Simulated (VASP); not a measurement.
# TiCd3 (Fm-3m) in VASP: notebook

TiCd3 is run at these levels: PBE; tasks: single point.

All numbers are computed with VASP 6.6.1; they aren't measurements. Logs are shortened: lines on timing, memory, paths and dates and some standing lists are left out, and cuts for length are marked.

## 1. The cell of the first run

Symmetry: Fm-3m, No. 225, cubic system. The conventional cell has a = 6.851 Å, b = 6.851 Å, c = 6.851 Å, α = 90.00°, β = 90.00°, γ = 90.00°. Ti (site symmetry m-3m) has 14 Cd at 2.97 to 3.43 Å within 3.9 Å. Cd (site symmetry -43m) has 4 Ti at 2.97 Å and 10 Cd at 2.97 to 3.43 Å within 3.9 Å. Within 3.9 Å of Cd (site symmetry m-3m) lie 8 Cd at 2.97 Å and 6 Ti at 3.43 Å.

## 2. Single point, PBE, collinear spin

INCAR reads:

```
PREC = Accurate
ENCUT = 520
EDIFF = 1E-6
ISMEAR = 0
SIGMA = 0.1
LREAL = F
LASPH = T
NELM = 150
ALGO = Normal
ISIF = 2
LWAVE = F
LCHARG = T
ISPIN = 2
MAGMOM = 0.93 0 0 0
LORBIT = 11
LMAXMIX = 4
GGA = PE
LELF = T
LVHAR = T
NBANDS = 36
```

KPOINTS reads:

```
Automatic mesh
0
Gamma
  12 12 12
```

POSCAR reads:

```
TiCd3
1.0
    0.0000000000      3.4255812682      3.4255812682
    3.4255812682      0.0000000000      3.4255812682
    3.4255812682      3.4255812682      0.0000000000
Ti Cd
1 3
Direct
    0.0000000000      0.0000000000      0.0000000000
    0.7500000000      0.7500000000      0.7500000000
    0.5000000000      0.5000000000      0.5000000000
    0.2500000000      0.2500000000      0.2500000000
```

Potentials or basis: VASP PAW PBE potentials, release 64 (Ti_sv, Cd).

Command:

```
> cat potpaw_PBE.64/Ti_sv/POTCAR potpaw_PBE.64/Cd/POTCAR > POTCAR
> mpirun -np 1 vasp_std > vasp.out
```

OUTCAR:

```text
PREC = Accurate
   ENCUT = 520
   EDIFF = 1E-6
   ISMEAR = 0
   LREAL = F
   LASPH = T
   NELM = 150
   ISIF = 2
   ISPIN = 2
   LORBIT = 11
   GGA = PE

 ion  position               nearest neighbor table
   1  0.000  0.000  0.000-   2 2.97   2 2.97   2 2.97   2 2.97   4 2.97   4 2.97   4 2.97   4 2.97

   2  0.750  0.750  0.750-   3 2.97   3 2.97   3 2.97   1 2.97   3 2.97   1 2.97   1 2.97   1 2.97
                             4 3.43   4 3.43   4 3.43   4 3.43   4 3.43   4 3.43
   3  0.500  0.500  0.500-   4 2.97   4 2.97   4 2.97   2 2.97   4 2.97   2 2.97   2 2.97   2 2.97

   4  0.250  0.250  0.250-   1 2.97   1 2.97   1 2.97   1 2.97   3 2.97   3 2.97   3 2.97   3 2.97
                             2 3.43   2 3.43   2 3.43   2 3.43   2 3.43   2 3.43

  LATTYP: Found a face centered cubic cell.
 ALAT       =     6.8511625364

  Lattice vectors:

 A1 = (   0.0000000000,   3.4255812682,   3.4255812682)
 A2 = (   3.4255812682,   0.0000000000,   3.4255812682)
 A3 = (   3.4255812682,   3.4255812682,   0.0000000000)

Analysis of symmetry for initial positions (statically):
=====================================================================
 Subroutine PRICEL returns:
 Original cell was already a primitive cell.

 Routine SETGRP: Setting up the symmetry group for a
 face centered cubic supercell.

 Subroutine GETGRP returns: Found 48 space group operations
 (whereof 48 operations were pure point group operations)
 out of a pool of 48 trial point group operations.

The static configuration has the point symmetry O_h .

Analysis of symmetry for dynamics (positions and initial velocities):
=====================================================================
 Subroutine PRICEL returns:
 Original cell was already a primitive cell.

 Routine SETGRP: Setting up the symmetry group for a
 face centered cubic supercell.

 Subroutine GETGRP returns: Found 48 space group operations
 (whereof 48 operations were pure point group operations)
 out of a pool of 48 trial point group operations.

The dynamic configuration has the point symmetry O_h .

Analysis of structural, dynamic, and magnetic symmetry:
=====================================================================
 Subroutine PRICEL returns:
 Original cell was already a primitive cell.

 Routine SETGRP: Setting up the symmetry group for a
 face centered cubic supercell.

 Subroutine GETGRP returns: Found 48 space group operations
 (whereof 48 operations were pure point group operations)
 out of a pool of 48 trial point group operations.

The overall configuration has the point symmetry O_h .

 Subroutine INISYM returns: Found 48 space group operations
 (whereof 48 operations are pure point group operations),
 and found     1 'primitive' translations

----------------------------------------------------------------------------------------

                                     Primitive cell

  volume of cell :      80.3957

  direct lattice vectors                    reciprocal lattice vectors
     0.000000000  3.425581268  3.425581268    -0.145960630  0.145960630  0.145960630
     3.425581268  0.000000000  3.425581268     0.145960630 -0.145960630  0.145960630
     3.425581268  3.425581268  0.000000000     0.145960630  0.145960630 -0.145960630

  length of vectors
     4.844503488  4.844503488  4.844503488     0.252811227  0.252811227  0.252811227

  position of ions in fractional coordinates (direct lattice)
     0.000000000  0.000000000  0.000000000
     0.750000000  0.750000000  0.750000000
     0.500000000  0.500000000  0.500000000
     0.250000000  0.250000000  0.250000000

  ion indices of the primitive-cell ions
   primitive index   ion index
                 1           1
                 2           2
                 3           3
                 4           4

----------------------------------------------------------------------------------------

 KPOINTS: Automatic mesh

Automatic generation of k-mesh.
 Grid dimensions read from file:
 generate k-points for:   12   12   12

 Generating k-lattice:

  Cartesian coordinates                     Fractional coordinates (reciprocal lattice)
    -0.012163386  0.012163386  0.012163386     0.083333333  0.000000000  0.000000000
     0.012163386 -0.012163386  0.012163386     0.000000000  0.083333333  0.000000000
     0.012163386  0.012163386 -0.012163386     0.000000000  0.000000000  0.083333333

  Length of vectors
     0.021067602  0.021067602  0.021067602

  Shift w.r.t. Gamma in fractional coordinates (k-lattice)
     0.000000000  0.000000000  0.000000000

 Subroutine IBZKPT returns following result:
 ===========================================

 Found     72 irreducible k-points:

 Following reciprocal coordinates:
            Coordinates               Weight
  0.000000  0.000000  0.000000      1.000000
  0.083333  0.000000  0.000000      8.000000
  0.166667  0.000000  0.000000      8.000000
  0.250000  0.000000  0.000000      8.000000
  0.333333  0.000000  0.000000      8.000000
  0.416667  0.000000  0.000000      8.000000
[... 16 lines left out ...]
  0.500000  0.166667  0.000000     24.000000
 -0.416667  0.166667  0.000000     24.000000
 [... further k-points ...]
   k-points           NKPTS =     72   k-points in BZ     NKDIM =     72   number of bands    NBANDS=     36
   number of dos      NEDOS =    301   number of ions     NIONS =      4
   total plane-waves  NPLWV =  46656
   dimension x,y,z NGX =    36 NGY =   36 NGZ =   36
   dimension x,y,z NGXF=    72 NGYF=   72 NGZF=   72
   ions per type =               1   3
   NGX,Y,Z   is equivalent  to a cutoff of  12.35, 12.35, 12.35 a.u.
   NGXF,Y,Z  is equivalent  to a cutoff of  24.71, 24.71, 24.71 a.u.
 SYSTEM =  unknown system
   PREC   = accura    normal or accurate (medium, high low for compatibility)
   ISTART =      0    job   : 0-new  1-cont  2-samecut
   ICHARG =      2    charge: 1-file 2-atom 10-const
   ISPIN  =      2    spin polarized calculation?
   LNONCOLLINEAR =      F non collinear calculations
   LSORBIT =      F    spin-orbit coupling
   LASPH  =      T    aspherical Exc in radial PAW
   ENCUT  =  520.0 eV  38.22 Ry    6.18 a.u.   9.01  9.01  9.01*2*pi/ulx,y,z
   NELM   =    150;   NELMIN=  2; NELMDL= -5     # of ELM steps
   EDIFF  = 0.1E-05   stopping-criterion for ELM
   LREAL  =      F    real-space projection
   EDIFFG = 0.1E-04   stopping-criterion for IOM
   NSW    =      0    number of steps for IOM
   IBRION =     -1    ionic relax: 0-MD 1-quasi-New 2-CG
   NFREE  =      0    steps in history (QN), initial steepest desc. (CG)
   ISIF   =      2    stress and relaxation
   ISYM   =      2    0-nonsym 1-usesym 2-fastsym
   POTIM  = 0.5000    time-step for ionic-motion
   TEBEG  =    0.0;   TEEND  =   0.0 temperature during run
   PSTRESS=    0.0 pullay stress
   NELECT =      48.0000    total number of electrons
   NUPDOWN=      -1.0000    fix difference up-down
   EMIN   =  10.00;   EMAX   =-10.00  energy-range for DOS
   EFERMI =   0.00;   METHOD = LEGACY
   ISMEAR =     0;   SIGMA  =   0.10  broadening in eV -4-tet -1-fermi 0-gaus
   EFERMI_NEDOS =   21; number of points for ismear=-14 and -15
   IALGO  =     38    algorithm
   IMIX   =      4    mixing-type and parameters
     AMIX     =   0.40;   BMIX     =  1.00
     AMIX_MAG =   1.60;   BMIX_MAG =  1.00
  volume/ion in A,a.u.               =      20.10       135.63
  Fermi-wavevector in a.u.,A,eV,Ry     =   1.378513  2.605012 25.855138  1.900299
  Thomas-Fermi vector in A             =   2.503568
   LORBIT       =     11    0 simple, 1 ext, 2 COOP (PROOUT), +10 PAW based schemes
   GGA     = PE    functional components
   LHFCALC =     F    Hartree Fock is set to
   AEXX    =    0.0000 exact exchange contribution
   IVDW    =     0    specifies the selected vdW correction
   LEPSILON=     F    determine dielectric tensor
   LRPA    =     F    only Hartree local field effects (RPA)
 spin polarized calculation
 Gauss-broadening in eV      SIGMA  =   0.10
  energy-cutoff  :      520.00
  volume of cell :       80.40
 maximum number of plane-waves:      2200
   NGX = 17   NGY = 17   NGZ = 17

 number of electron      48.0000001 magnetization       0.0017810

 number of electron      48.0000001 magnetization      -0.0003688

 Free energy of the ion-electron system (eV)
  ---------------------------------------------------
  ext. energy  EPLUGINS =         0.00000000
  ---------------------------------------------------
  free energy    TOTEN  =        -9.58986500 eV

  energy without entropy =       -9.57513281  energy(sigma->0) =       -9.58249891

 E-fermi :   4.4925     XC(G=0): -11.2750

 val. band max:        4.4708848145   @ k =   0.4167   0.0833   0.0000
 cond. band min:       4.5075468539   @ k =  -0.4167   0.0833   0.0000
 fundamental gap:      0.0366620394
 Fermi energy:         4.4924574178

 spin component 1

 k-point     1 :       0.0000    0.0000    0.0000
  band No.  band energies     occupation
      1     -53.1016      1.00000
      2     -29.3761      1.00000
      3     -29.3761      1.00000
      4     -29.3761      1.00000
      5      -5.2628      1.00000
      6      -5.2628      1.00000
[... 925 lines left out ...]
     35      12.3724      0.00000
     36      15.3994      0.00000

 [... further k-points ...]

 spin component 2

 k-point     1 :       0.0000    0.0000    0.0000
  band No.  band energies     occupation
      1     -53.1019      1.00000
      2     -29.3764      1.00000
      3     -29.3764      1.00000
      4     -29.3764      1.00000
      5      -5.2627      1.00000
      6      -5.2627      1.00000
[... 925 lines left out ...]
     35      12.3724      0.00000
     36      15.3993      0.00000

 [... further k-points ...]

------------------------ aborting loop because EDIFF is reached ----------------------------------------

  FORCE on cell =-STRESS in cart. coord.  units (eV):
  Direction    XX          YY          ZZ          XY          YZ          ZX
  --------------------------------------------------------------------------------------
  -------------------------------------------------------------------------------------
  Total        0.1650096      0.1650096      0.1650096      0.0000000      0.0000000      0.0000000
  in kB        3.2884170      3.2884170      3.2884170      0.0000000      0.0000000      0.0000000
  external PRESSURE =       3.2884170 kB  Pullay stress =       0.0000000 kB

 VOLUME and BASIS-vectors are now :
 -----------------------------------------------------------------------------
  energy-cutoff  :      520.00
  volume of cell :       80.40
      direct lattice vectors                 reciprocal lattice vectors
     0.000000000  3.425581268  3.425581268    -0.145960630  0.145960630  0.145960630
     3.425581268  0.000000000  3.425581268     0.145960630 -0.145960630  0.145960630
     3.425581268  3.425581268  0.000000000     0.145960630  0.145960630 -0.145960630

 POSITION                                       TOTAL-FORCE (eV/Angst)
 -----------------------------------------------------------------------------------
      0.00000      0.00000      0.00000        -0.000000     -0.000000      0.000000
      5.13837      5.13837      5.13837        -0.000000     -0.000000     -0.000000
      3.42558      3.42558      3.42558        -0.000000     -0.000000      0.000000
      1.71279      1.71279      1.71279         0.000000      0.000000      0.000000
 -----------------------------------------------------------------------------------
    total drift:                                0.000000      0.000000      0.000000

  FREE ENERGIE OF THE ION-ELECTRON SYSTEM (eV)
  ---------------------------------------------------
  free  energy   TOTEN  =        -9.5898650031 eV

  energy  without entropy=       -9.5751328132  energy(sigma->0) =       -9.58249891

 total charge

# of ion       s       p       d       tot
------------------------------------------
    1        2.150   6.040   1.923  10.113
    2        0.547   0.381   9.456  10.384
    3        0.473   0.376   9.480  10.329
    4        0.547   0.381   9.456  10.384
--------------------------------------------------
tot          3.718   7.178  30.314  41.211

 magnetization (x)

# of ion       s       p       d       tot
------------------------------------------
    1       -0.000  -0.000  -0.000  -0.000
    2        0.000  -0.000  -0.000   0.000
    3        0.000   0.000  -0.000   0.000
    4        0.000  -0.000  -0.000   0.000
--------------------------------------------------
tot          0.000  -0.000  -0.000  -0.000
```

Wall time 3.9 min (1 thread of Intel Xeon 6975P-C (Granite Rapids), shared host); peak memory 0.45 GiB.

What came out:

```
Free energy                                           : -9.5899 eV
Pressure                                              : 0.3 GPa
Band gap on the k mesh                                : zero (filled and empty bands overlap)
Net moment                                            : 0.00 μB per cell
Valence electrons inside the program's atomic spheres : Ti 10.11; Cd 10.38, 10.33 (each value once)
```

## 3. Single point, PBE

This run uses another cell than the first one, of 19.99 Å³/atom.

INCAR reads:

```
ALGO     = Normal         # electronic algorithm
EDIFF    = 1E-7           # SCF threshold, eV
ENCUT    = 520            # plane-wave cutoff, eV
GGA      = PE             # functional
ISIF     = 2              # what is computed and relaxed
ISMEAR   = 0              # smearing method
LASPH    = True           # aspherical terms in the spheres
LCHARG   = True           # write CHGCAR
LELF     = True           # ELF
LREAL    = False          # projectors in reciprocal space
LVHAR    = True         
LWAVE    = False          # write WAVECAR
NBANDS   = 32             # bands
NELM     = 100            # most SCF steps
PREC     = Accurate       # precision mode
SIGMA    = 0.1            # smearing width, eV
```

KPOINTS reads:

```
k-points
0
Gamma
  4 4 4
```

POSCAR reads:

```
TiCd3
1.0
    0.0000000000      3.4192280900      3.4192280900
    3.4192280900      0.0000000000      3.4192280900
    3.4192280900      3.4192280900      0.0000000000
Ti Cd
1 3
Direct
    0.0000000000      0.0000000000      0.0000000000
    0.7500000000      0.7500000000      0.7500000000
    0.5000000000      0.5000000000      0.5000000000
    0.2500000000      0.2500000000      0.2500000000
```

Potentials or basis: VASP PAW PBE potentials, release 64 (Ti_sv, Cd).

Command:

```
> cat potpaw_PBE.64/Ti_sv/POTCAR potpaw_PBE.64/Cd/POTCAR > POTCAR
> mpirun -np 1 vasp_std > vasp.out
```

OUTCAR:

```text
EDIFF = 1E-7
   ENCUT = 520
   GGA = PE
   ISIF = 2
   ISMEAR = 0
   LASPH = True
   LREAL = False
   NELM = 100
   PREC = Accurate

 ion  position               nearest neighbor table
   1  0.000  0.000  0.000-   2 2.96   2 2.96   2 2.96   2 2.96   4 2.96   4 2.96   4 2.96   4 2.96

   2  0.750  0.750  0.750-   3 2.96   3 2.96   3 2.96   1 2.96   3 2.96   1 2.96   1 2.96   1 2.96
                             4 3.42   4 3.42   4 3.42   4 3.42   4 3.42   4 3.42
[... 464 lines left out ...]
  FORCE on cell =-STRESS in cart. coord.  units (eV):
  Direction    XX          YY          ZZ          XY          YZ          ZX
  --------------------------------------------------------------------------------------
  -------------------------------------------------------------------------------------
  Total        0.3493901      0.3493901      0.3493901     -0.0000000      0.0000000     -0.0000000
  in kB        7.0017564      7.0017564      7.0017564     -0.0000000      0.0000000     -0.0000000
  external PRESSURE =       7.0017564 kB  Pullay stress =       0.0000000 kB

 VOLUME and BASIS-vectors are now :
 -----------------------------------------------------------------------------
  energy-cutoff  :      520.00
  volume of cell :       79.95
      direct lattice vectors                 reciprocal lattice vectors
     0.000000000  3.419228090  3.419228090    -0.146231836  0.146231836  0.146231836
     3.419228090  0.000000000  3.419228090     0.146231836 -0.146231836  0.146231836
     3.419228090  3.419228090  0.000000000     0.146231836  0.146231836 -0.146231836

 POSITION                                       TOTAL-FORCE (eV/Angst)
 -----------------------------------------------------------------------------------
      0.00000      0.00000      0.00000         0.000000      0.000000      0.000000
      5.12884      5.12884      5.12884        -0.000000     -0.000000     -0.000000
      3.41923      3.41923      3.41923         0.000000      0.000000      0.000000
      1.70961      1.70961      1.70961         0.000000      0.000000     -0.000000
 -----------------------------------------------------------------------------------
    total drift:                                0.000000      0.000000      0.000000

  FREE ENERGIE OF THE ION-ELECTRON SYSTEM (eV)
  ---------------------------------------------------
  free  energy   TOTEN  =        -9.5500965490 eV

  energy  without entropy=       -9.5236814722  energy(sigma->0) =       -9.53688901
```

OSZICAR:

```text
N       E                     dE             d eps       ncg     rms          rms(c)
DAV:   1     0.467657534602E+03    0.46766E+03   -0.24796E+04   512   0.163E+03
DAV:   2     0.119487938691E+02   -0.45571E+03   -0.43892E+03   520   0.461E+02
DAV:   3    -0.103164415112E+02   -0.22265E+02   -0.21767E+02   688   0.108E+02
DAV:   4    -0.108734492477E+02   -0.55701E+00   -0.55554E+00   576   0.130E+01
DAV:   5    -0.108893599956E+02   -0.15911E-01   -0.15907E-01   632   0.193E+00    0.104E+01
DAV:   6    -0.103747457983E+02    0.51461E+00   -0.69632E+00   592   0.193E+01    0.710E+00
DAV:   7    -0.963021303893E+01    0.74453E+00   -0.28380E+00   600   0.133E+01    0.533E+00
DAV:   8    -0.954929173262E+01    0.80921E-01   -0.24430E-01   536   0.361E+00    0.201E+00
DAV:   9    -0.954952141831E+01   -0.22969E-03   -0.20778E-02   640   0.112E+00    0.213E-01
DAV:  10    -0.954994791797E+01   -0.42650E-03   -0.11524E-03   600   0.350E-01    0.162E-01
DAV:  11    -0.955008702700E+01   -0.13911E-03   -0.16224E-04   608   0.109E-01    0.475E-02
DAV:  12    -0.955009804776E+01   -0.11021E-04   -0.22265E-05   568   0.361E-02    0.134E-02
DAV:  13    -0.955009648226E+01    0.15655E-05   -0.16387E-06   648   0.911E-03    0.157E-03
DAV:  14    -0.955009654900E+01   -0.66741E-07   -0.51398E-08   360   0.163E-03
   1 F= -.95500965E+01 E0= -.95368890E+01  d E =-.264151E-01
```

stdout:

```text
POSCAR found type information on POSCAR TiCd
 POSCAR found :  2 types and       4 ions
 scaLAPACK will be used
 LDA part: xc-table for (Slater+PW92), standard interpolation
 POSCAR, INCAR and KPOINTS ok, starting setup
 FFT: planning ... GRIDC
 FFT: planning ... GRID_SOFT
 FFT: planning ... GRID
 WAVECAR not read
 entering main loop
```

Wall time 13 s (1 thread of Intel Xeon 6975P-C (Granite Rapids), shared host); peak memory 0.21 GiB.

What came out:

```
Free energy            : -9.5501 eV
Pressure               : 0.7 GPa
Band gap on the k mesh : zero (bands 24 and 25 overlap by 0.46 eV)
```

Caveat: the k points lie up to 0.40 Å⁻¹ apart.

The gap in the log of VASP goes by the Fermi energy; the results here count the filled bands.